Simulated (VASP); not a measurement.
# B10P11 in VASP: a series of runs, part 3 of 3

VASP 6.6.1. Earlier steps stand in the parts before.

## (5) Single point, PBE

INCAR reads:

```
SYSTEM = B10P11
PREC     = Accurate       ! precision mode
ENCUT    = 520            ! plane-wave cutoff, eV
EDIFF    = 1E-6           ! SCF threshold, eV
ISMEAR   = -1             ! smearing method
SIGMA    = 0.05           ! smearing width, eV
LREAL    = Auto         
LASPH    = .TRUE.         ! aspherical terms in the spheres
NELM     = 60             ! most SCF steps
ALGO     = Normal         ! electronic algorithm
ISIF     = 2              ! what is computed and relaxed
LWAVE    = .FALSE.        ! write WAVECAR
LCHARG   = .FALSE.        ! write CHGCAR
GGA      = PE             ! functional
ISYM     = 0            
NBANDS   = 58             ! bands
```

KPOINTS reads:

```
Automatic mesh
0
Gamma
  1 1 1
  0.25 0.25 0.25
```

POSCAR reads:

```
B10P11
1.0
    6.7375240000     -0.0512470000     -0.0676870000
   -0.0512470000      6.6043020000     -0.1135400000
   -0.0676870000     -0.1135400000      6.5427870000
B P
10 11
Direct
    0.4622525277      0.0629988543      0.3534208552
    0.4586922932     -0.0292211763      0.5856343379
    0.6227209234      0.4866352326      0.2249556153
    0.3649164993      0.8560974578      0.7998174797
    0.5367461752      0.2991101058      0.3395000784
    0.4146233867      0.5463988399      0.3646005498
    0.5794238359      0.7575569606      0.3008033852
    0.1096884107      0.7617036192      0.3941565434
    0.2937362764      0.1088480269      0.7688932457
    0.3083672310      0.7041440236      0.5798211015
    0.7459177989      0.0023716271      0.6192257539
    0.1739693813      0.5319699561      0.1887514196
    0.5935675728      0.7964108246      1.0053201019
    0.7349659940      0.5002039376      0.9500357872
    0.7975544181      0.0798087915      0.9404623070
    0.2344650411      0.3972673121      0.7197258547
    0.7717349450      0.3635553131      0.5304208273
    0.1122178682      0.9545230717      0.9239017318
    0.8255591830      0.7188834496      0.4599433928
    0.0845850803      0.2987491541      0.4053364857
    0.1853375946      1.0098287088      0.2591753174
```

Potentials or basis: VASP PAW PBE potentials, release 64 (B, P).

Command:

```bash
cat potpaw_PBE.64/B/POTCAR potpaw_PBE.64/P/POTCAR > POTCAR
mpirun -np 1 vasp_std > vasp.out
```

OUTCAR:

```text
SYSTEM = B10P11
   PREC = Accurate
   ENCUT = 520
   EDIFF = 1E-6
   ISMEAR = -1
   LREAL = Auto
   LASPH = .TRUE.
   NELM = 60
   ISIF = 2
   GGA = PE
   ISYM = 0

 ion  position               nearest neighbor table
   1  0.462  0.063  0.353-   5 1.64   2 1.66  21 1.98
   2  0.459  0.971  0.586-   1 1.66   4 1.74   9 1.87  11 1.95  10 2.02
   3  0.623  0.487  0.225-   5 1.58   6 1.73   7 1.87  14 1.97  17 2.39  19 2.50  13 2.55
   4  0.365  0.856  0.800-   2 1.74  10 1.76   9 1.76  18 2.01  13 2.08
   5  0.537  0.299  0.340-   3 1.58   1 1.64   6 1.84  17 2.03
   6  0.415  0.546  0.365-   3 1.73   7 1.83   5 1.84  10 1.88  12 1.97
   7  0.579  0.758  0.301-   6 1.83   3 1.87  13 1.96  19 1.97
   8  0.110  0.762  0.394-  10 1.84  21 1.95  19 1.99  12 2.05
   9  0.294  0.109  0.769-   4 1.76   2 1.87  18 1.91  16 1.99
  10  0.308  0.704  0.580-   4 1.76   8 1.84   6 1.88   2 2.02  16 2.30
  11  0.746  0.002  0.619-   2 1.95  15 2.17  19 2.19  17 2.48
  12  0.174  0.532  0.189-   6 1.97   8 2.05  20 2.21
  13  0.594  0.796  0.005-   7 1.96   4 2.08  14 2.21  15 2.36   3 2.55
  14  0.735  0.500  0.950-   3 1.97  13 2.21  15 2.81  17 2.88
  15  0.798  0.080  0.940-  11 2.17  18 2.29  13 2.36  14 2.81
  16  0.234  0.397  0.720-   9 1.99  10 2.30  20 2.34
  17  0.772  0.364  0.530-   5 2.03  20 2.32   3 2.39  19 2.43  11 2.48  14 2.88
  18  0.112  0.955  0.924-   9 1.91   4 2.01  21 2.26  15 2.29
  19  0.826  0.719  0.460-   7 1.97   8 1.99  11 2.19  17 2.43   3 2.50
  20  0.085  0.299  0.405-  12 2.21  21 2.23  17 2.32  16 2.34
  21  0.185  0.010  0.259-   8 1.95   1 1.98  20 2.23  18 2.26

IMPORTANT INFORMATION: All symmetrisations will be switched off!
NOSYMM: (Re-)initialisation of all symmetry stuff for point group C_1.

----------------------------------------------------------------------------------------

                                     Primitive cell

  volume of cell :     290.9970

  direct lattice vectors                    reciprocal lattice vectors
     6.737524000 -0.051247000 -0.067687000     0.148447076  0.001178649  0.001556181
    -0.051247000  6.604302000 -0.113540000     0.001178649  0.151471001  0.002640740
    -0.067687000 -0.113540000  6.542787000     0.001556181  0.002640740  0.152901992

  length of vectors
     6.738058877  6.605476705  6.544122140     0.148459911  0.151498603  0.152932711

  position of ions in fractional coordinates (direct lattice)
     0.462252528  0.062998854  0.353420855
     0.458692293  0.970778824  0.585634338
     0.622720923  0.486635233  0.224955615
     0.364916499  0.856097458  0.799817480
     0.536746175  0.299110106  0.339500078
     0.414623387  0.546398840  0.364600550
[... 13 lines left out ...]
     0.084585080  0.298749154  0.405336486
     0.185337595  0.009828709  0.259175317

  ion indices of the primitive-cell ions
   primitive index   ion index
                 1           1
                 2           2
                 3           3
                 4           4
                 5           5
                 6           6
[... 13 lines left out ...]
                20          20
                21          21

----------------------------------------------------------------------------------------

 KPOINTS: Automatic mesh

Automatic generation of k-mesh.
 Grid dimensions read from file:
 generate k-points for:    1    1    1

 Generating k-lattice:

  Cartesian coordinates                     Fractional coordinates (reciprocal lattice)
     0.148447076  0.001178649  0.001556181     1.000000000  0.000000000 -0.000000000
     0.001178649  0.151471001  0.002640740     0.000000000  1.000000000 -0.000000000
     0.001556181  0.002640740  0.152901992    -0.000000000 -0.000000000  1.000000000

  Length of vectors
     0.148459911  0.151498603  0.152932711

  Shift w.r.t. Gamma in fractional coordinates (k-lattice)
     0.250000000  0.250000000  0.250000000

 Subroutine IBZKPT returns following result:
 ===========================================

 Found      1 irreducible k-points:

 Following reciprocal coordinates:
            Coordinates               Weight
  0.250000  0.250000  0.250000      2.000000
   k-points           NKPTS =      1   k-points in BZ     NKDIM =      1   number of bands    NBANDS=     58
   number of dos      NEDOS =    301   number of ions     NIONS =     21
   total plane-waves  NPLWV = 125000
   dimension x,y,z NGX =    50 NGY =   50 NGZ =   50
   dimension x,y,z NGXF=   100 NGYF=  100 NGZF=  100
   ions per type =              10  11
   NGX,Y,Z   is equivalent  to a cutoff of  12.34, 12.58, 12.70 a.u.
   NGXF,Y,Z  is equivalent  to a cutoff of  24.67, 25.17, 25.40 a.u.
 SYSTEM =  B10P11
   PREC   = accura    normal or accurate (medium, high low for compatibility)
   ISTART =      0    job   : 0-new  1-cont  2-samecut
   ICHARG =      2    charge: 1-file 2-atom 10-const
   ISPIN  =      1    spin polarized calculation?
   LNONCOLLINEAR =      F non collinear calculations
   LSORBIT =      F    spin-orbit coupling
   LASPH  =      T    aspherical Exc in radial PAW
   ENCUT  =  520.0 eV  38.22 Ry    6.18 a.u.  12.53 12.28 12.17*2*pi/ulx,y,z
   NELM   =     60;   NELMIN=  2; NELMDL= -5     # of ELM steps
   EDIFF  = 0.1E-05   stopping-criterion for ELM
   LREAL  =      T    real-space projection
   EDIFFG = 0.1E-04   stopping-criterion for IOM
   NSW    =      0    number of steps for IOM
   IBRION =     -1    ionic relax: 0-MD 1-quasi-New 2-CG
   NFREE  =      0    steps in history (QN), initial steepest desc. (CG)
   ISIF   =      2    stress and relaxation
   ISYM   =      0    0-nonsym 1-usesym 2-fastsym
   POTIM  = 0.5000    time-step for ionic-motion
   TEBEG  =    0.0;   TEEND  =   0.0 temperature during run
   PSTRESS=    0.0 pullay stress
   NELECT =      85.0000    total number of electrons
   NUPDOWN=      -1.0000    fix difference up-down
   EMIN   =  10.00;   EMAX   =-10.00  energy-range for DOS
   EFERMI =   0.00;   METHOD = LEGACY
   ISMEAR =    -1;   SIGMA  =   0.05  broadening in eV -4-tet -1-fermi 0-gaus
   EFERMI_NEDOS =   21; number of points for ismear=-14 and -15
   IALGO  =     38    algorithm
   IMIX   =      4    mixing-type and parameters
     AMIX     =   0.40;   BMIX     =  1.00
     AMIX_MAG =   1.60;   BMIX_MAG =  1.00
  volume/ion in A,a.u.               =      13.86        93.51
  Fermi-wavevector in a.u.,A,eV,Ry     =   1.086221  2.052661 16.053197  1.179877
  Thomas-Fermi vector in A             =   2.222353
   LORBIT       =      0    0 simple, 1 ext, 2 COOP (PROOUT), +10 PAW based schemes
   GGA     = PE    functional components
   LHFCALC =     F    Hartree Fock is set to
   AEXX    =    0.0000 exact exchange contribution
   IVDW    =     0    specifies the selected vdW correction
   LEPSILON=     F    determine dielectric tensor
   LRPA    =     F    only Hartree local field effects (RPA)
 non-spin polarized calculation
  energy-cutoff  :      520.00
  volume of cell :      291.00
 maximum number of plane-waves:      7856
 NGX is ok and might be reduce to    50
   NGX = 25   NGY = 25   NGZ = 25

 number of electron      85.0000007 magnetization

 Free energy of the ion-electron system (eV)
  ---------------------------------------------------
  ext. energy  EPLUGINS =         0.00000000
  ---------------------------------------------------
  free energy    TOTEN  =      -118.49700992 eV

  energy without entropy =     -118.41096153  energy(sigma->0) =     -118.45398573

 E-fermi :   5.8093     XC(G=0): -10.1827

 val. band max:        5.8011212634   @ k =   0.2500   0.2500   0.2500
 cond. band min:       6.6305759782   @ k =   0.2500   0.2500   0.2500
 fundamental gap:      0.8294547148
 Fermi energy:         5.8093119898

 k-point     1 :       0.2500    0.2500    0.2500
  band No.  band energies     occupation
      1      -9.0836      2.00000
      2      -8.3148      2.00000
      3      -7.8375      2.00000
      4      -7.5196      2.00000
      5      -6.7405      2.00000
      6      -6.3955      2.00000
[... 46 lines left out ...]
     53       8.9682      0.00000
     54       9.1440      0.00000
 [bands above 54 left out]

------------------------ aborting loop because EDIFF is reached ----------------------------------------

  FORCE on cell =-STRESS in cart. coord.  units (eV):
  Direction    XX          YY          ZZ          XY          YZ          ZX
  --------------------------------------------------------------------------------------
  -------------------------------------------------------------------------------------
  Total       -2.7265141     -6.8764529     -2.2590468     -0.5010444     -0.7311026      2.5619968
  in kB      -15.0116994    -37.8605206    -12.4379080     -2.7586611     -4.0253202     14.1058963
  external PRESSURE =     -21.7700427 kB  Pullay stress =       0.0000000 kB

 VOLUME and BASIS-vectors are now :
 -----------------------------------------------------------------------------
  energy-cutoff  :      520.00
  volume of cell :      291.00
      direct lattice vectors                 reciprocal lattice vectors
     6.737524000 -0.051247000 -0.067687000     0.148447076  0.001178649  0.001556181
    -0.051247000  6.604302000 -0.113540000     0.001178649  0.151471001  0.002640740
    -0.067687000 -0.113540000  6.542787000     0.001556181  0.002640740  0.152901992

 POSITION                                       TOTAL-FORCE (eV/Angst)
 -----------------------------------------------------------------------------------
      3.08729      0.35225      2.27392        -1.005720     -0.328150     -0.506174
      3.00106      6.32132      3.69041        -0.474141     -0.395593      1.148236
      4.15543      3.15643      1.37443         0.898124      0.831351     -1.578142
      2.36062      5.54441      5.11113         1.136295     -0.203053      0.014629
      3.57803      1.90936      2.15098         0.752278     -0.282455      1.180166
      2.74086      3.54594      2.29540        -0.118739     -0.028927     -0.355669
[... 13 lines left out ...]
      0.52715      1.92267      2.61238        -0.930872      0.954995      0.679435
      1.23067      0.02599      1.68207         0.481213     -0.494798      0.009132
 -----------------------------------------------------------------------------------
    total drift:                               -0.000588     -0.001467     -0.003523

  FREE ENERGIE OF THE ION-ELECTRON SYSTEM (eV)
  ---------------------------------------------------
  free  energy   TOTEN  =      -118.4970099184 eV

  energy  without entropy=     -118.4109615339  energy(sigma->0) =     -118.45398573
```

Wall time 21 s (1 thread of Intel Xeon 6975P-C (Granite Rapids), shared host); peak memory 0.32 GiB.

Results:

```
Free energy            : -118.4970 eV
Pressure               : -2.2 GPa
Largest force          : 1.997 eV/Å
Band gap on the k mesh : zero (an odd number of electrons rules out a gap without spin polarisation)
```

Forces on the atoms (eV/Å):
```
B   -1.006 -0.328 -0.506
B   -0.474 -0.396  1.148
B    0.898  0.831 -1.578
B    1.136 -0.203  0.015
B    0.752 -0.282  1.180
B   -0.119 -0.029 -0.356
B   -0.011 -0.389 -0.648
B   -0.338 -0.849  0.343
B    0.393  0.836 -0.800
B   -0.167 -0.578 -0.641
P   -0.050  0.416  0.195
P   -0.296 -0.259  0.087
P    0.470  0.462 -0.728
P   -0.525 -0.069  1.222
P   -0.615 -0.352  0.262
P   -0.080  0.207 -0.232
P    0.460 -0.416 -0.297
P   -0.498  0.176  0.121
P    0.518  0.761  0.525
P   -0.931  0.955  0.679
P    0.481 -0.495  0.009
```

Stress tensor (GPa, compression positive):
```
-1.50 -0.28  1.41
-0.28 -3.79 -0.40
 1.41 -0.40 -1.24
```

Caveat: the k points lie up to 0.96 Å⁻¹ apart, too coarse for converged energies and pressures of a metal; the atoms stand as in a frame of molecular dynamics.

## (6) Single point, PBE

Changes to INCAR since step 5:

```diff
@@ -8,3 +8,3 @@
 LASPH    = .TRUE.         ! aspherical terms in the spheres
-NELM     = 60             ! most SCF steps
+NELM     = 80             ! most SCF steps
 ALGO     = Normal         ! electronic algorithm
```

KPOINTS is that of step 5.

POSCAR reads:

```
B10P11
1.0
    6.7375240000     -0.0512470000     -0.0676870000
   -0.0512470000      6.6043020000     -0.1135400000
   -0.0676870000     -0.1135400000      6.5427870000
B P
10 11
Direct
    0.4432603870      0.0650750104      0.3696957554
    0.4458464449     -0.0043919072      0.6172558194
    0.5910480417      0.4949115385      0.2225631867
    0.3727908798      0.8771954224      0.8187076646
    0.5460648952      0.2908656442      0.3406761339
    0.3797373830      0.5160342919      0.3670944534
    0.5673188425      0.7626460491      0.3045044784
    0.1034904668      0.7638711379      0.4088436454
    0.3032956301      0.1545109632      0.7713499379
    0.2788930682      0.7260336317      0.6106740589
    0.7238464978      0.0246401908      0.6681107982
    0.1280100600      0.5293009456      0.1989269170
    0.5924100703      0.8109537504      1.0082899152
    0.6659812742      0.4734361269      0.9380625126
    0.7794843988      0.0922260246      0.9872580757
    0.2672528048      0.4492560885      0.6915974915
    0.7448786073      0.3406521035      0.5534311660
    0.1325901920      0.9956550654      0.9241843435
    0.8111332442      0.7399579611      0.4849982130
    0.0531041398      0.3198932916      0.4298439097
    0.1792629075      1.0018427936      0.2775821678
```

Potentials or basis: VASP PAW PBE potentials, release 64 (B, P).

Command:

```bash
cat potpaw_PBE.64/B/POTCAR potpaw_PBE.64/P/POTCAR > POTCAR
mpirun -np 1 vasp_std > vasp.out
```

It took 22 s on 1 thread of Intel Xeon 6975P-C (Granite Rapids), shared host; peak memory 0.32 GiB.

It converged, with:

- Free energy: -119.0291 eV
- Pressure: -1.6 GPa
- Largest force: 1.806 eV/Å
- Band gap on the k mesh: zero (an odd number of electrons rules out a gap without spin polarisation)

Forces on the atoms (eV/Å):
```
B    0.072 -0.859 -0.099
B    0.005  0.372 -0.989
B    0.159  0.472 -1.074
B    0.337 -0.500  1.077
B    0.107 -0.064  0.598
B    0.228  0.296  0.294
B    0.271 -0.613 -0.643
B   -1.463 -0.870  0.318
B    0.074  0.224 -0.010
B    0.088  0.500 -0.468
P    0.555 -0.255 -0.759
P    0.260  0.124  0.482
P    0.056 -0.230  0.275
P   -0.338  0.459  0.905
P   -0.266 -0.042  0.215
P    0.462 -1.038 -0.626
P    0.635  0.415 -0.407
P   -0.990 -0.116  1.000
P    0.048  0.787  0.280
P   -0.268 -0.696  0.396
P   -0.032  1.636 -0.764
```

Stress tensor (GPa, compression positive):
```
-0.02  0.41  0.16
 0.41 -4.00 -3.29
 0.16 -3.29 -0.84
```

Levels at points of the mesh, in eV from the Fermi level:
| k point | band 39 | band 40 | band 41 | band 42 | band 43 | band 44 | band 45 | band 46 |
| --- | --- | --- | --- | --- | --- | --- | --- | --- |
| (0.25, 0.25, 0.25) | -1.87 | -1.43 | -1.15 | -0.79 | 0.00 | 0.57 | 0.86 | 1.26 |

Caveat: the k points lie up to 0.96 Å⁻¹ apart, too coarse for converged energies and pressures of a metal; the atoms stand as in a frame of molecular dynamics.

## (7) Summary

| cell | smearing | gap on the mesh (eV) | pressure (GPa) | largest force (eV/Å) |
| --- | --- | --- | --- | --- |
| as given, atomic positions A | fermi-dirac 0.2482 eV | none | 2.6 | 5.23 |
| as given, atomic positions B | fermi-dirac 0.2482 eV | none | -1.6 | 7.42 |
| as given, atomic positions C | fermi-dirac 0.2482 eV | none | 1.0 | 4.71 |
| as given, atomic positions D | fermi-dirac 0.05 eV | none | -2.2 | 2.00 |
| as given, atomic positions E | fermi-dirac 0.05 eV | none | -1.6 | 1.81 |

Alike in all rows: task single point; level PBE; potentials or basis VASP PAW PBE potentials, release 64 (B, P); no spin polarisation; k mesh 1 × 1 × 1, shifted; cutoff (eV) 520.

Caveats: all runs use coarse meshes; the atoms stand as in a frame of molecular dynamics.

Total energies depend on the potentials used, so only differences within one code and one set of settings carry meaning.

The gap in the log of VASP goes by the Fermi energy; the results here count the filled bands.